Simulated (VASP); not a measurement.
# Lattice of Cs3Be across functionals and dispersion corrections, part 2 of 4

How much does the cell of Cs3Be depend on the functional? The cell is invented: it takes the structure of a Materials Project entry for Cs3Hg (space group 221 there), with some of its atoms replaced by other elements, volume scaled by an estimate. It may not be a known or stable phase. LASPH is on for some levels and off for others; the table marks which.

VASP 6.6.1, plane waves and PAW; the level of theory is named at each step.

Still holding for the runs below: This run has no spin polarisation. Its electron count is odd, so without a moment it is a metal by construction. The k-mesh is coarse for a metal.

So far. Step 2 (Rough relaxation of the start cell): It ends with forces that vanish by symmetry and a pressure of 0.01 GPa. Step 3 (Second relaxation): It ends with forces that vanish by symmetry and a pressure of 0.00 GPa. The volume moved by under 0.01 %: the run met its threshold at the first step.

**4. Relaxation with PBE**

Level of this step: PBE; plane waves and PAW (Cs_sv, Be); invented cell (VASP).

Properties are meant for the cell that this level of theory prefers, so cell and atoms are relaxed first (ISIF = 3) until forces and stress are small; EDIFFG sets the threshold.

Input file INCAR:

```
SYSTEM = Cs3Be
PREC = Accurate
ENCUT = 520
EDIFF = 1E-06
NELM = 100
ISMEAR = -1
SIGMA = 0.05
LREAL = .FALSE.
ALGO = Normal
GGA = PE
NBANDS = 20
LORBIT = 11
LWAVE = .FALSE.
LCHARG = .FALSE.
KPAR = 2
IBRION = 2
NSW = 60
ISIF = 3
EDIFFG = -0.01
```

Input file POSCAR:

```
Cs3Be
1.0
    6.4878180345      0.0000000000      0.0000000000
    0.0000000000      6.4878180345      0.0000000000
    0.0000000000      0.0000000000      6.4878180345
Cs Be
3 1
Direct
    0.0000000000      0.5000000000      0.5000000000
    0.5000000000      0.0000000000      0.5000000000
    0.5000000000      0.5000000000      0.0000000000
    0.0000000000      0.0000000000      0.0000000000
```

Input file KPOINTS:

```
Automatic mesh
0
Gamma
4 4 4
0 0 0
```

PAW data sets: Cs_sv and Be (PBE family, release 64).

The run is started by

```
> mpirun -np 2 vasp_std
```

Numbers of over 12 decimals in the logs are rounded to 6 here.

Output:

```text
[... set-up lines as in an earlier step ...]
 entering main loop
       N       E                     dE             d eps       ncg     rms          rms(c)
DAV:   1     0.213517296128E+03    0.21352E+03   -0.10166E+04   400   0.108E+03
DAV:   2     0.243390598511E+02   -0.18918E+03   -0.18614E+03   532   0.189E+02
DAV:   3    -0.313296203192E+01   -0.27472E+02   -0.27393E+02   472   0.806E+01
DAV:   4    -0.361792667955E+01   -0.48496E+00   -0.48406E+00   492   0.139E+01
DAV:   5    -0.362483654516E+01   -0.69099E-02   -0.69050E-02   544   0.150E+00    0.117E+00
DAV:   6    -0.343015686236E+01    0.19468E+00   -0.46075E-01   500   0.141E+00    0.452E-01
DAV:   7    -0.342882570537E+01    0.13312E-02   -0.88479E-02   536   0.731E-01    0.304E-01
DAV:   8    -0.343349007254E+01   -0.46644E-02   -0.10554E-02   468   0.504E-01    0.632E-02
DAV:   9    -0.343363715925E+01   -0.14709E-03   -0.21785E-03   508   0.130E-01    0.264E-02
DAV:  10    -0.343364507724E+01   -0.79180E-05   -0.31113E-04   516   0.730E-02    0.895E-03
DAV:  11    -0.343364245530E+01    0.26219E-05   -0.21790E-05   492   0.179E-02    0.447E-03
DAV:  12    -0.343364280472E+01   -0.34942E-06   -0.63469E-06   420   0.100E-02
   1 F= -.34336428E+01 E0= -.34116972E+01  d E =-.343364E+01
 curvature:   0.00 expect dE= 0.000E+00 dE for cont linesearch  0.000E+00
 trial: gam= 0.00000 g(F)=  0.000E+00 g(S)=  0.115E-04 ort = 0.000E+00 (trialstep = 0.100E+01)
 search vector abs. value=  0.115E-04
 reached required accuracy - stopping structural energy minimisation
```

Wall time 14 s (2 MPI ranks of Intel Xeon 6975P-C (Granite Rapids), shared host); peak memory 0.64 GiB; 27 s of CPU time.

OUTCAR, selected parts (step 4):

```text
The static configuration has the point symmetry O_h .

 Found     10 irreducible k-points:

   k-points           NKPTS =     10   k-points in BZ     NKDIM =     10   number of bands    NBANDS=     20

   dimension x,y,z NGX =    48 NGY =   48 NGZ =   48
   dimension x,y,z NGXF=    96 NGYF=   96 NGZF=   96

   ENCUT  =  520.0 eV  38.22 Ry    6.18 a.u.  12.06 12.06 12.06*2*pi/ulx,y,z

   NELECT =      29.0000    total number of electrons

 E-fermi :   1.1978

 k-point     1 :       0.0000    0.0000    0.0000
  band No.  band energies     occupation
    ...
     10      -9.1527      2.00000
     11      -9.1527      2.00000
     12      -9.1527      2.00000
     13      -1.8583      2.00000
     14       0.2795      2.00000
     15       2.0392      0.00000
     16       2.0392      0.00000
     17       2.1075      0.00000
     18       2.1075      0.00000
     19       2.1075      0.00000
    ...

 k-point     2 :       0.2500    0.0000    0.0000
  band No.  band energies     occupation
    ...
     10      -9.2279      2.00000
     11      -9.1738      2.00000
     12      -9.1738      2.00000
     13      -1.6720      2.00000
     14       0.3785      2.00000
     15       1.2644      0.41789
     16       1.8292      0.00001
     17       1.8292      0.00001
     18       2.3875      0.00000
     19       2.5970      0.00000
    ...

  Total        0.0178523      0.0178523      0.0178523      0.0000000      0.0000000      0.0000000
  in kB        0.1047393      0.1047393      0.1047393      0.0000000      0.0000000      0.0000000
  external PRESSURE =       0.1047393 kB  Pullay stress =       0.0000000 kB

  energy-cutoff  :      520.00
  volume of cell :      273.08
      direct lattice vectors                 reciprocal lattice vectors
     6.487818035  0.000000000  0.000000000     0.154135026  0.000000000  0.000000000
     0.000000000  6.487818035  0.000000000     0.000000000  0.154135026  0.000000000
     0.000000000  0.000000000  6.487818035     0.000000000  0.000000000  0.154135026

  FREE ENERGIE OF THE ION-ELECTRON SYSTEM (eV)
  ---------------------------------------------------
  free  energy   TOTEN  =        -3.4336428047 eV

  energy  without entropy=       -3.3897516608  energy(sigma->0) =       -3.41169723

 total charge
# of ion       s       p       d       tot
------------------------------------------
    1        1.856   4.670   0.024   6.550
    2        1.856   4.670   0.024   6.550
    3        1.856   4.670   0.024   6.550
    4        0.512   0.161   0.000   0.674
--------------------------------------------------
tot          6.080  14.171   0.072  20.323

[... 5 parts as in an earlier step ...]

[... 6 further parts left out ...]
```

Little changed from the start: no atom moved by 0.005 Å and no cell edge by 0.1 %.

Numbers from this step:

- irreducible k-points: 10
- free energy (TOTEN): -3.434 eV
- energy at zero smearing: -3.412 eV
- Fermi energy: 1.198 eV
- pressure: 0.01047 GPa

It ends with forces that vanish by symmetry and a pressure of 0.01 GPa.

**5. Relaxation with LDA**

This step: LDA; plane waves and PAW (Cs_sv, Be); invented cell (VASP 6.6.1).

LDA, the lowest rung, knows the local density alone.

INCAR: that of step 4 with these lines changed.

```diff
@@ -9,3 +9,3 @@
 ALGO = Normal
-GGA = PE
+GGA = CA
 NBANDS = 20
```

POSCAR is that of step 4.

KPOINTS is that of step 4.

The run is started by

```
> mpirun -np 2 vasp_std
```

Output:

```text
[banner, memory and clock lines left out]
running    2 mpi-ranks, on    1 nodes
 distrk:  each k-point on    1 cores,    2 groups
 distr:  one band on    1 cores,    1 groups

 POSCAR found type information on POSCAR CsBe
 POSCAR found :  2 types and       4 ions
|                                                                             |
|               ----> ADVICE to this user running VASP <----                  |
|                                                                             |
|     You enforced a specific xc type in the INCAR file but a different       |
|     [... a line on the potential file left out ...]
|     I HOPE YOU KNOW WHAT YOU ARE DOING!                                     |
|                                                                             |

 LDA part: xc-table for (Slater(with rela. corr.)+CA(PZ))
 , standard interpolation
 POSCAR, INCAR and KPOINTS ok, starting setup
 FFT: planning ... GRIDC
 FFT: planning ... GRID_SOFT
 FFT: planning ... GRID
 WAVECAR not read
 entering main loop
       N       E                     dE             d eps       ncg     rms          rms(c)
DAV:   1     0.210922669978E+03    0.21092E+03   -0.10150E+04   400   0.108E+03
DAV:   2     0.235859980796E+02   -0.18734E+03   -0.18428E+03   532   0.188E+02
DAV:   3    -0.398616748231E+01   -0.27572E+02   -0.27487E+02   472   0.806E+01
DAV:   4    -0.448569903108E+01   -0.49953E+00   -0.49842E+00   492   0.140E+01
DAV:   5    -0.449295654694E+01   -0.72575E-02   -0.72522E-02   540   0.153E+00    0.997E-01
DAV:   6    -0.436363356896E+01    0.12932E+00   -0.33170E-01   536   0.125E+00    0.466E-01
DAV:   7    -0.435244103175E+01    0.11193E-01   -0.53931E-02   508   0.668E-01    0.283E-01
DAV:   8    -0.435059705115E+01    0.18440E-02   -0.75537E-03   456   0.387E-01    0.544E-02
DAV:   9    -0.435057704789E+01    0.20003E-04   -0.11205E-03   516   0.823E-02    0.270E-02
DAV:  10    -0.435056184407E+01    0.15204E-04   -0.19332E-04   532   0.551E-02    0.684E-03
DAV:  11    -0.435056133885E+01    0.50522E-06   -0.77326E-06   420   0.111E-02
   1 F= -.43505613E+01 E0= -.43299463E+01  d E =-.435056E+01
 curvature:   0.00 expect dE= 0.000E+00 dE for cont linesearch  0.000E+00
 trial: gam= 0.00000 g(F)=  0.000E+00 g(S)=  0.544E-01 ort = 0.000E+00 (trialstep = 0.100E+01)
 search vector abs. value=  0.544E-01
 bond charge predicted
       N       E                     dE             d eps       ncg     rms          rms(c)
DAV:   1    -0.474777792016E+01   -0.39722E+00   -0.70273E+00   400   0.130E+01    0.243E+00
DAV:   2    -0.448178888309E+01    0.26599E+00   -0.44436E-01   420   0.338E+00    0.111E+00
DAV:   3    -0.440142352666E+01    0.80365E-01   -0.31164E-01   404   0.252E+00    0.250E-01
DAV:   4    -0.440133055335E+01    0.92973E-04   -0.94321E-03   408   0.436E-01    0.125E-01
DAV:   5    -0.440115480560E+01    0.17575E-03   -0.77345E-04   496   0.120E-01    0.455E-02
DAV:   6    -0.440115150135E+01    0.33043E-05   -0.78452E-05   464   0.318E-02    0.180E-02
DAV:   7    -0.440115219368E+01   -0.69233E-06   -0.68640E-06   472   0.114E-02
   2 F= -.44011522E+01 E0= -.43798685E+01  d E =-.505909E-01
[...]
3 F= -.44982197E+01 E0= -.44751399E+01  d E =-.147658E+00
[...]
4 F= -.44493875E+01 E0= -.44231175E+01  d E =-.988262E-01
 curvature:   1.24 expect dE= 0.329E-01 dE for cont linesearch  0.329E-01
 ZBRENT: bracketing found
 ZBRENT: interpolating
 opt :   5.6913  next Energy=    -4.520047 (dE=-0.169E+00)
 bond charge predicted
       N       E                     dE             d eps       ncg     rms          rms(c)
DAV:   1    -0.929520162816E+01   -0.48458E+01   -0.93240E+01   400   0.448E+01    0.870E+00
DAV:   2    -0.569770884348E+01    0.35975E+01   -0.71453E+00   420   0.126E+01    0.414E+00
DAV:   3    -0.453437108492E+01    0.11633E+01   -0.41946E+00   428   0.946E+00    0.772E-01
DAV:   4    -0.452625447603E+01    0.81166E-02   -0.12028E-01   436   0.148E+00    0.416E-01
DAV:   5    -0.452234018116E+01    0.39143E-02   -0.10954E-02   472   0.484E-01    0.225E-01
DAV:   6    -0.452201563223E+01    0.32455E-03   -0.15608E-03   460   0.204E-01    0.541E-02
DAV:   7    -0.452201382760E+01    0.18046E-05   -0.50696E-05   472   0.374E-02    0.162E-02
DAV:   8    -0.452200975064E+01    0.40770E-05   -0.17354E-05   500   0.168E-02    0.222E-03
DAV:   9    -0.452200970666E+01    0.43980E-07   -0.95041E-07   320   0.287E-03
   5 F= -.45220097E+01 E0= -.44962515E+01  d E =-.171448E+00
 curvature:  -0.83 expect dE=-0.489E-07 dE for cont linesearch -0.489E-07
 trial: gam= 0.00000 g(F)=  0.369E-66 g(S)=  0.592E-07 ort =-0.567E-04 (trialstep = 0.194E+01)
 search vector abs. value=  0.593E-07
 reached required accuracy - stopping structural energy minimisation
```

Wall time 48 s (2 MPI ranks); peak memory 0.55 GiB; 94 s of CPU time.

Parts of OUTCAR (step 5):

```text
   NELECT =      29.0000    total number of electrons

 E-fermi :   1.8613

 k-point     1 :       0.0000    0.0000    0.0000
  band No.  band energies     occupation
    ...
     10      -8.1071      2.00000
     11      -8.1071      2.00000
     12      -8.1071      2.00000
     13      -1.4058      2.00000
     14       0.7298      2.00000
     15       2.5220      0.00000
     16       2.5220      0.00000
     17       2.8793      0.00000
     18       2.8793      0.00000
     19       2.8793      0.00000
    ...

  Total        0.0012789      0.0012789      0.0012789      0.0000000      0.0000000      0.0000000
  in kB        0.0097676      0.0097676      0.0097676      0.0000000      0.0000000      0.0000000
  external PRESSURE =       0.0097676 kB  Pullay stress =       0.0000000 kB

 POSITION                                       TOTAL-FORCE (eV/Angst)
 -----------------------------------------------------------------------------------
      0.00000      2.97088      2.97088        -0.000000      0.000000      0.000000
      2.97088     -0.00000      2.97088         0.000000      0.000000      0.000000
      2.97088      2.97088     -0.00000         0.000000      0.000000      0.000000
      0.00000      0.00000      0.00000         0.000000      0.000000      0.000000
 -----------------------------------------------------------------------------------
    total drift:                                0.000000     -0.000000     -0.000000

  FREE ENERGIE OF THE ION-ELECTRON SYSTEM (eV)
  ---------------------------------------------------
  free  energy   TOTEN  =        -4.5220097067 eV

  energy  without entropy=       -4.4704932301  energy(sigma->0) =       -4.49625147

[... 8 parts as in an earlier step ...]

[... 10 further parts left out ...]
```

The PAW data sets were made with PBE, though LDA sets exist; this is a small mismatch.

Step by step:

```tsv
step	energy less that of the first step (eV)	largest force (eV/Å)	pressure (GPa)	volume (Å³)
1	0.0000	0.0000	-0.72	273.08
2	-0.0506	0.0000	-0.64	261.15
3	-0.1477	0.0000	-0.34	230.61
4	-0.0988	0.0000	0.77	176.86
5	-0.1714	0.0000	0.00	209.77
```

```tsv
conventional cell, symmetrised	before	after	change
a (Å)	6.488	5.942	-8.4 %
b (Å)	6.488	5.942	-8.4 %
c (Å)	6.488	5.942	-8.4 %
volume (Å³/atom)	68.27	52.44	-23.2 %
```

Final coordinates:

```cif
data_structure
_symmetry_space_group_name_H-M 'P 1'
_symmetry_Int_Tables_number 1
_cell_length_a 5.9418
_cell_length_b 5.9418
_cell_length_c 5.9418
_cell_angle_alpha 90.000
_cell_angle_beta 90.000
_cell_angle_gamma 90.000
_cell_volume 209.77
loop_
_atom_site_label
_atom_site_type_symbol
_atom_site_fract_x
_atom_site_fract_y
_atom_site_fract_z
_atom_site_occupancy
Cs1 Cs 0.00000 0.50000 0.50000 1
Cs2 Cs 0.50000 0.00000 0.50000 1
Cs3 Cs 0.50000 0.50000 0.00000 1
Be4 Be 0.00000 0.00000 0.00000 1
```

Numbers from this step:

```yaml
free_energy_toten: -4.522 eV
energy_at_zero_smearing: -4.496 eV
fermi_energy: 1.861 eV
pressure: 9.77e-4 GPa
scf_cycles_over_all_ionic_steps: 45
```

It ends at 52.44 Å³/atom, -23.2 % from the start, with 0.00 GPa left.

**6. Relaxation with PBEsol**

This step: PBEsol; plane waves and PAW (Cs_sv, Be); invented cell (VASP 6.6.1).

PBEsol restores the gradient expansion of exchange and is tuned for the cells of solids.

INCAR: that of step 5 with these lines changed.

```diff
@@ -9,3 +9,3 @@
 ALGO = Normal
-GGA = CA
+GGA = PS
 NBANDS = 20
```

POSCAR is that of step 5.

KPOINTS is that of step 5.

The run is started by

```
> mpirun -np 2 vasp_std
```

Output:

```text
[banner, memory and clock lines left out]
running    2 mpi-ranks, on    1 nodes
[...]
[... a notice as in an earlier step ...]

 LDA part: xc-table for (Slater+PW92), standard interpolation
 POSCAR, INCAR and KPOINTS ok, starting setup
[...]
entering main loop
       N       E                     dE             d eps       ncg     rms          rms(c)
DAV:   1     0.212692213135E+03    0.21269E+03   -0.10162E+04   400   0.108E+03
DAV:   2     0.241144389794E+02   -0.18858E+03   -0.18550E+03   532   0.189E+02
DAV:   3    -0.355003343402E+01   -0.27664E+02   -0.27583E+02   472   0.809E+01
DAV:   4    -0.404170044753E+01   -0.49167E+00   -0.49066E+00   492   0.140E+01
[...]
DAV:  10    -0.391700332938E+01   -0.66312E-05   -0.25323E-04   516   0.636E-02    0.817E-03
DAV:  11    -0.391699882569E+01    0.45037E-05   -0.16285E-05   488   0.145E-02    0.401E-03
DAV:  12    -0.391699879961E+01    0.26077E-07   -0.42974E-06   468   0.765E-03
   1 F= -.39169988E+01 E0= -.38956755E+01  d E =-.391700E+01
[... from here on, the cycles between the ionic steps are left out ...]
   2 F= -.39286298E+01 E0= -.39069978E+01  d E =-.116310E-01
   3 F= -.39516878E+01 E0= -.39290161E+01  d E =-.346890E-01
   4 F= -.39340665E+01 E0= -.39090240E+01  d E =-.170677E-01
   5 F= -.39561577E+01 E0= -.39328978E+01  d E =-.391589E-01
[...]
reached required accuracy - stopping structural energy minimisation
```

Elapsed: 61 s, on 2 MPI ranks; peak memory 0.69 GiB; 2 min of CPU time.

Parts of OUTCAR (step 6):

```text
  Total       -0.0143260     -0.0143260     -0.0143260     -0.0000000      0.0000000     -0.0000000
  in kB       -0.0953488     -0.0953488     -0.0953488     -0.0000000      0.0000000     -0.0000000
  external PRESSURE =      -0.0953488 kB  Pullay stress =       0.0000000 kB

 POSITION                                       TOTAL-FORCE (eV/Angst)
 -----------------------------------------------------------------------------------
     -0.00000      3.11036      3.11036         0.000000      0.000000      0.000000
      3.11036      0.00000      3.11036        -0.000000      0.000000      0.000000
      3.11036      3.11036     -0.00000        -0.000000      0.000000      0.000000
      0.00000      0.00000      0.00000        -0.000000      0.000000      0.000000
 -----------------------------------------------------------------------------------
    total drift:                                0.000000     -0.000000     -0.000000

  FREE ENERGIE OF THE ION-ELECTRON SYSTEM (eV)
  ---------------------------------------------------
  free  energy   TOTEN  =        -3.9561576515 eV

  energy  without entropy=       -3.9096379472  energy(sigma->0) =       -3.93289780

[... 2 parts as in an earlier step ...]

[... 2 further parts left out ...]
[key lines of the parts left out:]
E-fermi :   1.4910
```

The PAW data sets were made with PBE, which is usual practice but a small mismatch for other functionals.

Relaxation path:

```tsv
step	energy less that of the first step (eV)	largest force (eV/Å)	pressure (GPa)	volume (Å³)
1	0.0000	0.0000	-0.35	273.08
2	-0.0116	0.0000	-0.30	267.30
3	-0.0347	0.0000	-0.13	250.45
4	-0.0171	0.0000	0.36	218.91
5	-0.0392	0.0000	-0.01	240.72
```

```tsv
conventional cell, symmetrised	before	after	change
a (Å)	6.488	6.221	-4.1 %
b (Å)	6.488	6.221	-4.1 %
c (Å)	6.488	6.221	-4.1 %
volume (Å³/atom)	68.27	60.18	-11.8 %
```

The relaxed structure:

```cif
data_structure
_symmetry_space_group_name_H-M 'P 1'
_symmetry_Int_Tables_number 1
_cell_length_a 6.2207
_cell_length_b 6.2207
_cell_length_c 6.2207
_cell_angle_alpha 90.000
_cell_angle_beta 90.000
_cell_angle_gamma 90.000
_cell_volume 240.72
loop_
_atom_site_label
_atom_site_type_symbol
_atom_site_fract_x
_atom_site_fract_y
_atom_site_fract_z
_atom_site_occupancy
Cs1 Cs 0.00000 0.50000 0.50000 1
Cs2 Cs 0.50000 0.00000 0.50000 1
Cs3 Cs 0.50000 0.50000 0.00000 1
Be4 Be 0.00000 0.00000 0.00000 1
```

It ends at 60.18 Å³/atom, -11.8 % from the start, with -0.01 GPa left.

(Continued in part 3 of 4.)

[Lines on the potential files, build, host, timing and source positions are cut from VASP's logs without a mark.]

[Logs are printed without paths, hosts, clocks, repeated set-up lines and the standing remarks that a program may print on its own settings, such as how far it seeks lower states.]

[Hosts, paths, dates, database ids (printed as entryN), source tags and the programs' standing remarks are cut or masked in the printed files.]

[A measured line is paired with the nearest computed mode of its activity, which favours agreement.]

[In band tables of VASP the shares of atoms and orbitals are scaled to a sum of 1 inside the atoms' spheres.]
